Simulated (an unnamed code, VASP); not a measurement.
# Cross-check of GaN (generalised stacking fault on (001) of GaN (basal glide set)) between VASP and the unnamed code, part 2 of 2

Aim: how closely do two programs agree when they are given the same cell, functional and k mesh? The cell is taken from a series of runs on this material, whose earlier steps may have relaxed, scaled, displaced or heated it; both programs get it as it stands.

VASP 6.6.1 and the unnamed code.

So far. Step 2 (VASP: single point, PBEsol, pair 1): The run ends at a pressure of -3.88 GPa, with forces up to 0.61 eV/Å.

### 4. Differences

Known differences besides the potentials themselves: the cutoff is 420 eV in the unnamed code and 520 eV in VASP; the unnamed code makes its cores anew for this functional, VASP keeps those of its PBE data sets. Total energies have different zeros and are not compared.

The two programs side by side:

```
              quantity  unnamed  VASP  difference
gap on the k mesh (eV)   0.825  0.830      -0.005
```

Forces on 7 of the 16 atoms, those with the largest forces and the largest differences (eV/Å; atoms numbered as in POSCAR):

```
atom        unnamed x, y, z           VASP x, y, z
  N1  0.534, -0.308, -0.018  0.526, -0.303, -0.052
  N2   -0.052, 0.030, 0.003   -0.052, 0.030, 0.006
  N7   -0.015, 0.009, 0.004   -0.015, 0.009, 0.008
  N8   -0.083, 0.048, 0.006   -0.084, 0.048, 0.009
 Ga9  0.041, -0.024, -0.004  0.042, -0.024, -0.015
Ga15  0.064, -0.037, -0.015  0.064, -0.037, -0.018
Ga16   -0.478, 0.276, 0.028   -0.469, 0.271, 0.070
```

The forces differ by 8.5 meV/Å r.m.s., which is 7.1 % of the r.m.s. force of 0.120 eV/Å (both taken over all components). A gap on the mesh is an upper bound, since the band edges may lie between its points.

### 5. VASP: single point, PBEsol, pair 2

A single point takes one fixed geometry, so differences don't come from the geometry; what else differs is listed under the comparison.

INCAR reads:

```
SYSTEM = GaN
PREC = Accurate
ENCUT = 520
EDIFF = 1E-06
NELM = 120
ISMEAR = -1
SIGMA = 0.025
LREAL = .FALSE.
ALGO = Normal
GGA = PS
NBANDS = 89
LORBIT = 11
LWAVE = .FALSE.
LCHARG = .FALSE.
ISIF = 2
LASPH = .TRUE.
GGA_COMPAT = .FALSE.
EFERMI = MIDGAP
KPAR = 4
```

POSCAR reads:

```
GaN
1.0
    3.2200000000      0.0000000000      0.0000000000
   -1.6100000000      2.7886000000      0.0000000000
    1.1270000000     -0.6506700000     20.9600000000
N Ga
8 8
Direct
    0.2696300000      0.7303700000      0.2730300000
    0.9075400000      0.0924600000      0.3962600000
    0.2118300000      0.7881700000      0.5207000000
    0.8494800000      0.1505200000      0.6450600000
    0.1538200000      0.8461800000      0.7694000000
    0.7914900000      0.2085100000      0.8937200000
    0.0958200000      0.9041800000      0.0179600000
    0.7335000000      0.2665000000      0.1421500000
    0.2480100000      0.7519900000      0.3656500000
    0.8857200000      0.1142800000      0.4897400000
    0.1900600000      0.8099400000      0.6140500000
    0.8277300000      0.1722700000      0.7383900000
    0.1320300000      0.8679700000      0.8627200000
    0.7696800000      0.2303200000      0.9870500000
    0.0740000000      0.9260000000      0.1113900000
    0.7117000000      0.2883000000      0.2355200000
```

KPOINTS reads:

```
Automatic mesh
0
Gamma
6 6 1
0 0 0
```

The projector-augmented-wave data sets are N and Ga_d (PBE family, release 64).

Started as:

```bash
$ mpirun -np 4 vasp_std
```

Numbers of over 12 decimals in the logs are rounded to 6 here.

The program printed:

```text
[banner, memory and clock lines left out]
running    4 mpi-ranks, on    1 nodes
[...]
[... a notice as in an earlier step ...]

 LDA part: xc-table for (Slater+PW92), standard interpolation
 POSCAR, INCAR and KPOINTS ok, starting setup
[...]
entering main loop
       N       E                     dE             d eps       ncg     rms          rms(c)
DAV:   1     0.201335724489E+04    0.20134E+04   -0.58162E+04  2595   0.298E+03
DAV:   2     0.405132679478E+03   -0.16082E+04   -0.15055E+04  2314   0.868E+02
DAV:   3    -0.629038332707E+02   -0.46804E+03   -0.44022E+03  2895   0.280E+02
DAV:   4    -0.114862352053E+03   -0.51959E+02   -0.50930E+02  2654   0.963E+01
[...]
DAV:  15    -0.104232654940E+03    0.57839E-05   -0.73850E-05  3100   0.115E-01    0.243E-02
DAV:  16    -0.104232652524E+03    0.24166E-05   -0.30891E-05  3580   0.588E-02    0.487E-03
DAV:  17    -0.104232653240E+03   -0.71650E-06   -0.70730E-06  2292   0.187E-02
   1 F= -.10423265E+03 E0= -.10423265E+03  d E =-.354111E-09
```

OUTCAR, selected parts (step 5):

```text
  Total       -5.9905311     -4.8570873     -4.4335418      0.9815854     -0.5051554      0.8749549
  in kB      -50.9967544    -41.3478676    -37.7422699      8.3561318     -4.3003343      7.4483979
  external PRESSURE =     -43.3622973 kB  Pullay stress =       0.0000000 kB

 POSITION                                       TOTAL-FORCE (eV/Angst)
 -----------------------------------------------------------------------------------
      0.00002      1.85906      5.72271         0.992290     -0.572899     -0.008186
      3.22000     -0.00000      8.30561        -0.045541      0.026293      0.044546
     -0.00003      1.85909     10.91387        -0.002587      0.001494     -0.010245
      3.21997      0.00002     13.52046         0.000739     -0.000427     -0.028459
      0.00006      1.85903     16.12662         0.000274     -0.000158     -0.031313
      3.22012     -0.00007     18.73237        -0.001861      0.001075     -0.027439
     -1.12695      2.50971      0.37644        -0.016614      0.009592      0.010253
      2.09301      0.65067      2.97946        -0.113106      0.065302      0.047910
     -0.00002      1.85908      7.66402         0.058243     -0.033627     -0.050033
      3.21996      0.00002     10.26495        -0.006157      0.003555     -0.017199
      0.00002      1.85905     12.87049        -0.000245      0.000141      0.023899
      3.22010     -0.00006     15.47665        -0.000701      0.000405      0.029047
     -0.00001      1.85908     18.08261         0.001016     -0.000586      0.028809
      3.21996      0.00003     20.68857         0.001264     -0.000730      0.008046
     -1.12704      2.50977      2.33473         0.060416     -0.034881     -0.037411
      2.09294      0.65071      4.93650        -0.927429      0.535451      0.017774
 -----------------------------------------------------------------------------------
    total drift:                                0.000364     -0.000227     -0.000850

  FREE ENERGIE OF THE ION-ELECTRON SYSTEM (eV)
  ---------------------------------------------------
  free  energy   TOTEN  =      -104.2326532402 eV

  energy  without entropy=     -104.2326532398  energy(sigma->0) =     -104.23265324

[... 1 part as in an earlier step ...]

[... 2 further parts left out ...]
[key lines of the parts left out:]
E-fermi :   5.9974
```

The run ends at a pressure of -4.34 GPa, with forces up to 1.1 eV/Å.

### 6. The unnamed code: single point, PBEsol, pair 2

The same cell, functional, mesh and smearing now go to the unnamed code, which takes its cutoff from its data sets.

The cell is taken from a series of runs on this material, whose earlier steps may have relaxed, scaled, displaced or heated it; both programs get it as it stands.

input.yaml reads:

```yaml
crystal:
  lattice:
    - [3.22, 0.0, 0.0]
    - [-1.61, 2.7886, 0.0]
    - [1.127, -0.65067, 20.96]
  atoms:
    - { symbol: "N", position: [0.26963, 0.73037, 0.27303] }
    - { symbol: Ga, position: [0.24801, 0.75199, 0.36565] }
    - { symbol: "N", position: [0.90754, 0.09246, 0.39626] }
    - { symbol: Ga, position: [0.88572, 0.11428, 0.48974] }
    - { symbol: "N", position: [0.21183, 0.78817, 0.5207] }
    - { symbol: Ga, position: [0.19006, 0.80994, 0.61405] }
    - { symbol: "N", position: [0.84948, 0.15052, 0.64506] }
    - { symbol: Ga, position: [0.82773, 0.17227, 0.73839] }
    - { symbol: "N", position: [0.15382, 0.84618, 0.7694] }
    - { symbol: Ga, position: [0.13203, 0.86797, 0.86272] }
    - { symbol: "N", position: [0.79149, 0.20851, 0.89372] }
    - { symbol: Ga, position: [0.76968, 0.23032, 0.98705] }
    - { symbol: "N", position: [0.09582, 0.90418, 0.01796] }
    - { symbol: Ga, position: [0.074, 0.926, 0.11139] }
    - { symbol: "N", position: [0.7335, 0.2665, 0.14215] }
    - { symbol: Ga, position: [0.7117, 0.2883, 0.23552] }
kpoints:
  mp_grid: { grid: [6, 6, 1] }
hamiltonian:
  xc: pbesol
scf:
  occupations: { method: fermi_dirac, width: 0.025 }
output:
  forces: true
```

Started as:

```bash
$ dft run input.yaml --threads 4 --pin off --max-ram 8192MiB --backend cpu --events-out ev --progress --plain --runs-dir out
```

The program printed:

```text
[...]
Crystal: 16 atoms, lattice volume = 188.206 Å³
Basis set: ecut = 420 eV, 3745 PW (Γ), exchange–correlation on 48×48×288 points (8 copies of the dense FFT grid, shifted against one another)
Bands: 88, of which v1, the nominal top of the filled ones, is band 72 counted from 1 (71 counted from 0)
Symmetry: 2 space group operations
[...]
k-points: 13 of 36 (time reversal used)
[...]
atom   5  N     -0.00246572     0.00142358    -0.01382505
  atom   6  Ga    -0.00107996     0.00062352     0.02747312
  atom   7  N      0.00065129    -0.00037603    -0.03208381
  atom   8  Ga    -0.00049926     0.00028825     0.03187903
[...]
atom  13  N     -0.01649068     0.00952090     0.00709784
  atom  14  Ga     0.06031061    -0.03482035    -0.03426656
  atom  15  N     -0.11236464     0.06487376     0.04606985
  atom  16  Ga    -0.94495860     0.54557210    -0.01675767
  max |Σ_I F_I| component: 1.16e-5 eV/Å
[key lines of the parts left out:]
SCF converged after 9 iterations
Free energy (F): -32981.929428 eV
Fermi energy:    10.228204 eV
```

Run time: 5.9 s. Hardware: 4 threads of Arm Neoverse V1, shared host; peak memory 0.67 GiB.

### 7. Side by side

The two programs side by side:

```
              quantity  unnamed  VASP  difference
gap on the k mesh (eV)   0.936  0.943      -0.007
```

Forces on 7 of the 16 atoms, those with the largest forces and the largest differences (eV/Å; atoms numbered as in POSCAR):

```
atom        unnamed x, y, z           VASP x, y, z
  N1   1.009, -0.583, 0.019  0.992, -0.573, -0.008
  N2   -0.046, 0.026, 0.043   -0.046, 0.026, 0.045
  N5   0.000, 0.000, -0.035   0.000, 0.000, -0.031
  N8   -0.112, 0.065, 0.046   -0.113, 0.065, 0.048
 Ga9  0.058, -0.033, -0.041  0.058, -0.034, -0.050
Ga15  0.060, -0.035, -0.034  0.060, -0.035, -0.037
Ga16  -0.945, 0.546, -0.017   -0.927, 0.535, 0.018
```

The forces differ by 7.8 meV/Å r.m.s., which is 3.4 % of the r.m.s. force of 0.228 eV/Å (both taken over all components). A gap on the mesh is an upper bound, since the band edges may lie between its points.

### 8. VASP: single point, PBE

With cell and atoms fixed, the geometry can't cause a difference; cores, projectors, grids and the points listed under the comparison can.

Changes to INCAR since step 5:

```diff
@@ -2,3 +2,3 @@
 PREC = Accurate
-ENCUT = 520
+ENCUT = 600
 EDIFF = 1E-06
@@ -9,3 +9,3 @@
 ALGO = Normal
-GGA = PS
+GGA = PE
 NBANDS = 89
```

POSCAR reads:

```
GaN
1.0
    3.2200000000      0.0000000000      0.0000000000
   -1.6100000000      2.7886000000      0.0000000000
    0.1610000000     -0.0929500000     20.9600000000
N Ga
8 8
Direct
    0.3243400000      0.6756600000      0.2700300000
    0.9868500000      0.0131500000      0.3947000000
    0.3160200000      0.6839800000      0.5195800000
    0.9785200000      0.0214800000      0.6444600000
    0.3077000000      0.6923000000      0.7693400000
    0.9702100000      0.0297900000      0.8942100000
    0.2993700000      0.7006300000      0.0190700000
    0.9618800000      0.0381200000      0.1438800000
    0.3212000000      0.6788000000      0.3639400000
    0.9837100000      0.0162900000      0.4887600000
    0.3128700000      0.6871300000      0.6136300000
    0.9753800000      0.0246200000      0.7385000000
    0.3045400000      0.6954600000      0.8633800000
    0.9670400000      0.0329600000      0.9882600000
    0.2962300000      0.7037700000      0.1131400000
    0.9587400000      0.0412600000      0.2379500000
```

KPOINTS is that of step 5.

Started as:

```bash
$ mpirun -np 4 vasp_std
```

The program printed:

```text
[banner, memory and clock lines left out]
running    4 mpi-ranks, on    1 nodes
[...]
LDA part: xc-table for (Slater+PW92), standard interpolation
 POSCAR, INCAR and KPOINTS ok, starting setup
[...]
entering main loop
       N       E                     dE             d eps       ncg     rms          rms(c)
DAV:   1     0.216845641551E+04    0.21685E+04   -0.63727E+04  2618   0.326E+03
DAV:   2     0.457155955953E+03   -0.17113E+04   -0.16020E+04  2314   0.931E+02
DAV:   3    -0.487387546310E+02   -0.50589E+03   -0.47367E+03  2866   0.298E+02
DAV:   4    -0.108013568341E+03   -0.59275E+02   -0.57935E+02  2620   0.104E+02
[...]
DAV:  16    -0.971551224433E+02    0.98869E-05   -0.44848E-05  2748   0.695E-02    0.846E-03
DAV:  17    -0.971551241798E+02   -0.17365E-05   -0.12808E-05  2572   0.336E-02    0.121E-02
DAV:  18    -0.971551246325E+02   -0.45269E-06   -0.31537E-06  1748   0.120E-02
   1 F= -.97155125E+02 E0= -.97155125E+02  d E =-.184801E-14
```

OUTCAR, selected parts (step 8):

```text
  Total       -0.3840539      0.6551273      0.5396717      0.8999572      0.6131262     -1.0619662
  in kB       -3.2694104      5.5770294      4.5941679      7.6612400      5.2194781     -9.0404056
  external PRESSURE =       2.3005956 kB  Pullay stress =       0.0000000 kB

 POSITION                                       TOTAL-FORCE (eV/Angst)
 -----------------------------------------------------------------------------------
      0.00004      1.85905      5.65983        -1.148283      0.662961      0.015762
      3.22003     -0.00002      8.27291        -0.013207      0.007625      0.001491
      0.00003      1.85905     10.89040        -0.001358      0.000784     -0.004744
      3.22001     -0.00000     13.50788        -0.000575      0.000332     -0.009849
      0.00005      1.85904     16.12537        -0.000976      0.000564     -0.011879
      3.22008     -0.00004     18.74264        -0.001827      0.001055     -0.007915
     -0.16097      1.95200      0.39971        -0.001658      0.000957      0.000284
      3.05905      0.09293      3.01572         0.044702     -0.025809      0.018884
     -0.00001      1.85907      7.62818        -0.034768      0.020073     -0.010304
      3.22001     -0.00000     10.24441        -0.002607      0.001505      0.003059
     -0.00004      1.85909     12.86168         0.000466     -0.000269      0.007500
      3.21998      0.00001     15.47896         0.000700     -0.000404      0.012187
     -0.00007      1.85911     18.09644         0.001839     -0.001062      0.009752
      3.21991      0.00005     20.71393         0.002766     -0.001597      0.002867
     -0.16099      1.95202      2.37141         0.015006     -0.008663     -0.006830
      3.05902      0.09294      4.98743         1.139780     -0.658052     -0.020264
 -----------------------------------------------------------------------------------
    total drift:                                0.000775     -0.000458     -0.001327

  FREE ENERGIE OF THE ION-ELECTRON SYSTEM (eV)
  ---------------------------------------------------
  free  energy   TOTEN  =       -97.1551246325 eV

  energy  without entropy=      -97.1551246325  energy(sigma->0) =      -97.15512463

[... 1 part as in an earlier step ...]

[... 2 further parts left out ...]
[key lines of the parts left out:]
E-fermi :   5.9298
```

The run ends at a pressure of 0.23 GPa, with forces up to 1.3 eV/Å.

### 9. The unnamed code: single point, PBE

The same cell, functional, mesh and smearing now go to the unnamed code, which takes its cutoff from its data sets.

The cell is taken from a series of runs on this material, whose earlier steps may have relaxed, scaled, displaced or heated it; both programs get it as it stands.

input.yaml reads:

```yaml
crystal:
  lattice:
    - [3.22, 0.0, 0.0]
    - [-1.61, 2.7886, 0.0]
    - [0.161, -0.09295, 20.96]
  atoms:
    - { symbol: "N", position: [0.32434, 0.67566, 0.27003] }
    - { symbol: Ga, position: [0.3212, 0.6788, 0.36394] }
    - { symbol: "N", position: [0.98685, 0.01315, 0.3947] }
    - { symbol: Ga, position: [0.98371, 0.01629, 0.48876] }
    - { symbol: "N", position: [0.31602, 0.68398, 0.51958] }
    - { symbol: Ga, position: [0.31287, 0.68713, 0.61363] }
    - { symbol: "N", position: [0.97852, 0.02148, 0.64446] }
    - { symbol: Ga, position: [0.97538, 0.02462, 0.7385] }
    - { symbol: "N", position: [0.3077, 0.6923, 0.76934] }
    - { symbol: Ga, position: [0.30454, 0.69546, 0.86338] }
    - { symbol: "N", position: [0.97021, 0.02979, 0.89421] }
    - { symbol: Ga, position: [0.96704, 0.03296, 0.98826] }
    - { symbol: "N", position: [0.29937, 0.70063, 0.01907] }
    - { symbol: Ga, position: [0.29623, 0.70377, 0.11314] }
    - { symbol: "N", position: [0.96188, 0.03812, 0.14388] }
    - { symbol: Ga, position: [0.95874, 0.04126, 0.23795] }
kpoints:
  mp_grid: { grid: [6, 6, 1] }
hamiltonian:
  xc: pbe
scf:
  occupations: { method: fermi_dirac, width: 0.025 }
output:
  forces: true
  stress: true
  populations: true
  dos:
    method: { smearing: { sigma: 0.08 } }
    de: 0.1
    projected: { site_lists: { Ga: [Ga], "N": ["N"] } }
  eigenvalues: true
  write_density: true
  write_potential: true
  volumetric_format: npy
```

Started as:

```bash
$ dft run input.yaml --threads 4 --pin off --max-ram 8192MiB --backend cpu --events-out ev --progress --plain --runs-dir out
```

The program printed:

```text
[...]
Crystal: 16 atoms, lattice volume = 188.206 Å³
Basis set: ecut = 420 eV, 3747 PW (Γ), exchange–correlation on 48×48×288 points (8 copies of the dense FFT grid, shifted against one another)
Bands: 88, of which v1, the nominal top of the filled ones, is band 72 counted from 1 (71 counted from 0)
Symmetry: 2 space group operations
[...]
k-points: 13 of 36 (time reversal used)
[...]
--- Löwdin populations: 16 sites ---
  site symbol       q [e]
     0      N      5.7319
     1     Ga     12.2314
     2      N      5.7294
     3     Ga     12.2342
     4      N      5.7294
     5     Ga     12.2342
     6      N      5.7294
     7     Ga     12.2342
[...]
12      N      5.7295
    13     Ga     12.2339
    14      N      5.7287
    15     Ga     12.2338
  spilling = 0.002033 (of n_electrons = 144.000000)
[key lines of the parts left out:]
SCF converged after 7 iterations
Free energy (F): -33343.179322 eV
Fermi energy:    10.176634 eV
P = ⅓ Tr σ = 0.2781 GPa (2.781 kbar)
```

Elapsed: 9 s, on 4 threads of Arm Neoverse V1, shared host; peak memory 0.69 GiB.

### 10. Comparison

What differs besides the data sets and the points named for the pairs above, as far as they apply: the cutoff is 420 eV in the unnamed code and 600 eV in VASP. Total energies have different zeros and are not compared.

Both answers:

```
              quantity  unnamed  VASP  difference
        pressure (GPa)    0.28   0.23       +0.05
gap on the k mesh (eV)   1.572  1.576      -0.004
```

Forces on 7 of the 16 atoms, those with the largest forces and the largest differences (eV/Å; atoms numbered as in POSCAR):

```
atom        unnamed x, y, z           VASP x, y, z
  N1   -1.161, 0.670, 0.023   -1.148, 0.663, 0.016
  N2   -0.013, 0.008, 0.001   -0.013, 0.008, 0.001
  N8   0.045, -0.026, 0.019   0.045, -0.026, 0.019
 Ga9  -0.034, 0.020, -0.009  -0.035, 0.020, -0.010
Ga12    0.001, 0.000, 0.013    0.001, 0.000, 0.012
Ga15  0.015, -0.009, -0.006  0.015, -0.009, -0.007
Ga16  1.152, -0.665, -0.029  1.140, -0.658, -0.020
```

The forces differ by 3.5 meV/Å r.m.s., which is 1.3 % of the r.m.s. force of 0.270 eV/Å (both taken over all components). A gap on the mesh is an upper bound, since the band edges may lie between its points.

### 11. Outcome

* r.m.s. force difference (single point, PBEsol, pair 1): 8.5 meV/Å
* r.m.s. force difference (single point, PBEsol, pair 2): 3.4 % of the r.m.s. force
* r.m.s. force difference (single point, PBE): 1.3 % of the r.m.s. force

**Reading.** The r.m.s. force difference is 3.4 % of the r.m.s. force (single point, PBEsol, pair 2), beyond the 3 % picked in this series as the mark of a large difference. 6 further pairs of this series are not shown here. How closely two codes agree says nothing of how well the functional describes the real material.

[Lines on the potential files, build, host, timing and source positions are cut from VASP's logs without a mark.]

[Logs are printed without paths, hosts, clocks, repeated set-up lines and the standing remarks that a program may print on its own settings, such as how far it seeks lower states.]

[Hosts, paths, dates, database ids (printed as entryN), source tags and the programs' standing remarks are cut or masked in the printed files.]

[VASP runs that did not converge can be left out without a line of their own.]
